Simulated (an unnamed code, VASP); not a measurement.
# TaC: VASP beside the unnamed code, part 2 of 2

Aim: how closely do two programs agree when they are given the same cell, functional and k mesh? The cell is generated by rule, not measured, and may not be a known phase. The cell is taken from a series of runs on this material, whose earlier steps may have relaxed, scaled, displaced or heated it; both programs get it as it stands.

VASP 6.6.1 and the unnamed code.

So far: The starting structure; VASP: zone-centre phonons, PBEsol.

## Step 3: unnamed code: zone-centre phonons, PBEsol

Level of this step: the unnamed code beside VASP: Kohn-Sham DFT, plane waves, PBEsol (unnamed code).

The unnamed code runs on its PAW soft_1 files.

The same cell, functional, mesh and smearing now go to the unnamed code, which takes its cutoff from its data sets.

Input file input.yaml:

```yaml
crystal:
  lattice:
    - [4.4396022548, 0.0, 0.0]
    - [0.0, 4.4396022548, 0.0]
    - [0.0, 0.0, 4.4396022548]
  atoms:
    - { symbol: C, position: [0.5, 0.5, 0.5] }
    - { symbol: C, position: [0.0, 0.0, 0.5] }
    - { symbol: C, position: [0.0, 0.5, 0.0] }
    - { symbol: C, position: [0.5, 0.0, 0.0] }
    - { symbol: Ta, position: [0.0, 0.0, 0.0] }
    - { symbol: Ta, position: [0.5, 0.5, 0.0] }
    - { symbol: Ta, position: [0.5, 0.0, 0.5] }
    - { symbol: Ta, position: [0.0, 0.5, 0.5] }
kpoints:
  mp_grid: { grid: [10, 10, 10] }
hamiltonian:
  xc: pbesol
  pseudopotentials: { kind: paw, paw: { folder: soft_1 }, xc_functional: pbe }
scf:
  occupations: { method: methfessel_paxton, width: 0.2 }
output:
  eigenvalues: true
phonons:
  method: dfpt
```

Started as:

```sh
dft run input.yaml --threads 4 --pin off --max-ram 16384MiB --backend cpu --events-out ev --progress --plain --runs-dir out
```

Numbers of over 12 decimals in the logs are rounded to 6 here.

Output:

```text
Engine: dft, aarch64-unknown-linux-gnu
Pseudopotentials: kind: paw
Pseudopotential: C, paw, valence charge 4, recommended cutoff 420 eV (normal), soft_1/C.paw
Pseudopotential: Ta, paw, valence charge 13, recommended cutoff 420 eV (normal), soft_1/Ta.paw
Functional definition: PBEsol
  exchange = pbesol_x
  correlation = pbesol_c
Crystal: 8 atoms, lattice volume = 87.505 Å³
Basis set: ecut = 420 eV, 1743 PW (Γ), exchange–correlation on 60×60×60 points (8 copies of the dense FFT grid, shifted against one another)
Bands: 42, of which v1, the nominal top of the filled ones, is band 34 counted from 1 (33 counted from 0)
Symmetry: 192 space group operations
k-points: 126 of 1000 (irreducible under 8 space group operations, time reversal used)
Non-local potential: C, projectors of the file, l = 0: 2, l = 1: 2, l = 2: 1
Non-local potential: Ta, projectors of the file, l = 0: 3, l = 1: 2, l = 2: 2, l = 3: 1
PAW form: soft (Blöchl's): semilocal exchange-correlation on the pseudo side does not see the compensation charge
PAW frozen core: C, regenerated for the run's functional, and the local potential with it (the file was generated under x = pbe(κ = 0.804, μ = 0.219515), c = pbe(β = 0.066725))
PAW frozen core: Ta, regenerated for the run's functional, and the local potential with it (the file was generated under x = pbe(κ = 0.804, μ = 0.219515), c = pbe(β = 0.066725))
PAW one-centre angular grid: C, 110 points (default); XC on 64 Gauss nodes
PAW one-centre angular grid: Ta, 590 points (default); XC on 64 Gauss nodes
Initial density: superposition of atomic densities (chi_scale 0.1, normalization cell, long waves kept (reshape's long-wave potential 0.00 eV rms))
Initial wavefunctions: pseudopotential atomic-orbital guess
Functional: x = pbesol(κ = 0.804, μ = 0.123457), c = pbesol(β = 0.046)
SCF iter   1: F=—  HF=-40225.239425 eV  |F-HF|=—  |Δ(HF+E_count)|=         —  Δρ=1.03e-1  dr2=1.31e1  ethr=3.10e-3  ⟨swp⟩=4.5  Hψ=19644  notcnv=0
preconditioner: auto → Kerker (q_TF=auto, 2.616 Å⁻¹)  [metal: Δε(μ)=0.030 eV  Ē_g=9.080 eV  σ=0.200 eV  W_gap=0.13  n_scr=26 (ndim 8)  ℏωp=23.8 eV  f_vac=0.000  D(μ)=1.97/eV (n_scr^D=18)]
SCF iter   2: F=—  HF=-40222.101307 eV  |F-HF|=—  |Δ(HF+E_count)|=    3.14e0  S|Δr|=    0.00e0  Δρ=3.36e-2  dr2=1.05e0  ethr=3.10e-3  ⟨swp⟩=2.7  Hψ=9597  notcnv=0  defer=222
SCF iter   3: F=—  HF=-40221.864105 eV  |F-HF|=—  |Δ(HF+E_count)|=   2.37e-1  S|Δr|=    0.00e0  Δρ=1.35e-2  dr2=7.13e-2  ethr=1.55e-3  ⟨swp⟩=2.0  Hψ=8140  notcnv=0  defer=221
SCF iter   4: F=—  HF=-40221.854461 eV  |F-HF|=—  |Δ(HF+E_count)|=   9.64e-3  S|Δr|=    0.00e0  Δρ=1.21e-3  dr2=1.29e-3  ethr=1.05e-4  ⟨swp⟩=1.5  Hψ=6743  notcnv=0  defer=221
SCF iter   5: F=—  HF=-40221.854362 eV  |F-HF|=—  |Δ(HF+E_count)|=   9.93e-5  S|Δr|=    0.00e0  Δρ=1.85e-4  dr2=1.99e-5  ethr=1.89e-6  ⟨swp⟩=2.0  Hψ=7343  notcnv=0  defer=221
SCF iter   6: F=—  HF=-40221.854351 eV  |F-HF|=—  |Δ(HF+E_count)|=   1.09e-5  S|Δr|=    0.00e0  Δρ=4.69e-5  dr2=1.88e-6  ethr=2.92e-8  ⟨swp⟩=2.9  Hψ=8907  notcnv=0  defer=221
SCF iter   7: F=—  HF=-40221.854350 eV  |F-HF|=—  |Δ(HF+E_count)|=   4.41e-7  S|Δr|=    0.00e0  Δρ=4.51e-6  dr2=9.99e-9  ethr=2.77e-9  ⟨swp⟩=2.1  Hψ=7351  notcnv=0  defer=221
SCF iter   8: F=—  HF=-40221.854350 eV  |F-HF|=—  |Δ(HF+E_count)|=   1.19e-9  S|Δr|=    0.00e0  Δρ=4.20e-7  dr2=8.72e-11  ethr=1.47e-11  ⟨swp⟩=2.2  Hψ=8016  notcnv=0  defer=221
SCF iter   9: F=-40221.854350 eV  HF=-40221.854350 eV  |F-HF|=1.46e-11  |Δ(HF+E_count)|=  7.28e-12  S|Δr|=    0.00e0  Δρ=4.23e-8  dr2=5.55e-13  ethr=1.00e-12  ⟨swp⟩=10.7  Hψ=26097  notcnv=0
SCF 1 converged in 9 iterations: F = -40221.854350 eV  dr2 = 5.55e-13
  greatest PAW one-centre occupation: 0.999 electrons in one spin orbital (limit 2), on the Ta atom at site 7 (counted from 0), in its partial waves of l = 0
DFPT response loops at Γ: preconditioner auto → Kerker (q_TF=auto, 2.616 Å⁻¹) (partly filled bands, converged f_vac=0.000); β = 1.00, the filter's whole step (`scf.mixing.beta` (0.50) is not read by the response loops under this deck's `scf.mixing.preconditioner`; to damp them name `kerker` or `kerker_dos`, under which they read `scf.mixing.beta`, and type it under 1.00, their step now; both keys bind the ground state too); Broyden in place of MSR1
SCF converged after 9 iterations
Stability not checked: this state was not tested for a lower state beside it, because cold or Methfessel-Paxton smearing, or corrected tetrahedra, fill the levels in a way that the test cannot read (fill_not_monotonic; see scf.lower_state_search)
Free energy (F): -40221.854350 eV
Harris-Foulkes:  -40221.854350 eV  (|F-HF|=1.46e-11)
Internal energy: -40221.861530 eV  (E = F + TS)
E sigma→0 (E₀):  -40221.856145 eV
Entropy (-TS):   0.007180 eV (0.898 meV/atom)
Fermi energy:    19.884840 eV
--- Per-component energies (eV) ---
  E_band       = -257.118417
  E_kinetic    = 1922.965677
  E_local      = -2165.221503  (includes V_loc(G=0)·N_el)
  E_nonlocal   = 60.059417
  E_hartree    = 774.750903
  E_xc         = -1468.245054
  E_vxc        = -1173.221591  (∫ρ·V_xc dr)
  E_paw        = -33109.743095  (= ΣΔE_a)
  E_vpaw       = -451.202692  (= ΣTr[D̂ρ^β])
  E_aug_tail   = 0.000479  (compensation charges beyond the density's cutoff)
  E_ewald      = -6237.367609
  E_core_change = 0.939253  (= ΣΔE_core)
  E_smearing   = 0.007180  (= −TS)
  E_closure    = 0.000000  (closes the sum)
  Σ components = -40221.854350   (vs F -40221.854350, Δ=0.00e0)
--- Band table (eV; the first three rows and the last of 126) ---
  k-point 0: bands = [... 30 lower, 18.2400, 18.2400, 18.6155, 18.6155, 18.6155, 19.5131, 19.5131, 19.5131, ... 4 higher]
  k-point 1: bands = [... 30 lower, 18.3414, 18.3414, 18.3883, 18.4435, 18.4435, 18.4932, 19.9179, 19.9179, ... 4 higher]
  k-point 2: bands = [... 30 lower, 17.9658, 18.0181, 18.0181, 18.1607, 18.9898, 18.9898, 20.6742, 20.6742, ... 4 higher]
  k-point 125: bands = [... 30 lower, 14.4496, 14.4496, 22.7563, 22.7563, 22.7563, 22.7563, 22.7563, 22.7563, ... 4 higher]
--- Phonons (Γ-DFPT): 2 representative perturbations + reference, on 126 of 1000 k-points (Σ response iterations 6) ---
  k mesh reduced under 8 symmetry operations, with k and −k counted as one. Each operation leaves every solved perturbation unchanged. A smaller set is not used because it would not reduce the number of displacements times k-points to solve
  ASR residual: 3.340e-5 → 0.000e0 eV/Å²; symmetrization residual: 6.838e-7 eV/Å²
  ASR residual per site (eV/Å²): 3.34e-5 3.34e-5 3.34e-5 3.34e-5 3.20e-5 3.20e-5 3.20e-5 3.20e-5
  Γ frequencies (cm⁻¹): 0.00 0.00 0.00 152.91 152.91 152.91 152.91 152.91 152.91 177.20 177.20 177.20 565.19 565.19 565.19 599.39 599.39 599.39 599.39 599.39 599.39 635.00 635.00 635.00
  non-analytic LO–TO correction: not included (Born effective charges unavailable; polar crystals: no LO–TO splitting at Γ)
```

Elapsed: 34 s, on 4 threads of Arm Neoverse V2, shared host; peak memory 1.7 GiB.

The column dr2 measures how far the density is from self-consistency, as an energy; F and HF (Harris–Foulkes) agree once it is small.

## Step 4: Differences

Known differences besides the potentials themselves: the data sets hold 68 valence electrons in the unnamed code (on its PAW soft_1 files) and 60 in VASP; the cutoff is 420 eV in the unnamed code and 600 eV in VASP; the unnamed code makes its cores anew for this functional, VASP keeps those of its PBE data sets. Total energies have different zeros and are not compared.

The two programs side by side:

```
                    quantity  unnamed  VASP  difference
  optical mode 1 to 6 (cm⁻¹)   152.9  152.3     +0.40 %
  optical mode 7 to 9 (cm⁻¹)   177.2  176.6     +0.33 %
optical mode 10 to 12 (cm⁻¹)   565.2  566.3     -0.19 %
optical mode 13 to 18 (cm⁻¹)   599.4  600.9     -0.25 %
optical mode 19 to 21 (cm⁻¹)   635.0  637.4     -0.38 %
```

Modes are paired by rising frequency, not by their patterns, so a pair may set unlike modes beside each other; they are those without the splitting of longitudinal modes.

## Step 5: What came out

```
r.m.s. difference of the optical zone-centre modes, each program's sorted by frequency (zone-centre phonons, PBEsol) : 1.4 cm⁻¹
```

**Reading.** The r.m.s. difference of the optical zone-centre modes, each program's sorted by frequency is 1.4 cm⁻¹ (zone-centre phonons, PBEsol). The data sets hold unlike numbers of valence electrons (68 in the unnamed code and 60 in VASP), so part of the differences may come from the potentials. Such differences can come from data sets, numerical settings and the points named under the comparisons, not from the functional's error against experiment.

[Lines on the potential files, build, host, timing and source positions are cut from VASP's logs without a mark.]

[Logs are printed without paths, hosts, clocks, repeated set-up lines and the standing remarks that a program may print on its own settings, such as how far it seeks lower states.]

[Hosts, paths, dates, database ids (printed as entryN), source tags and the programs' standing remarks are cut or masked in the printed files.]

[VASP runs that did not converge can be left out without a line of their own.]
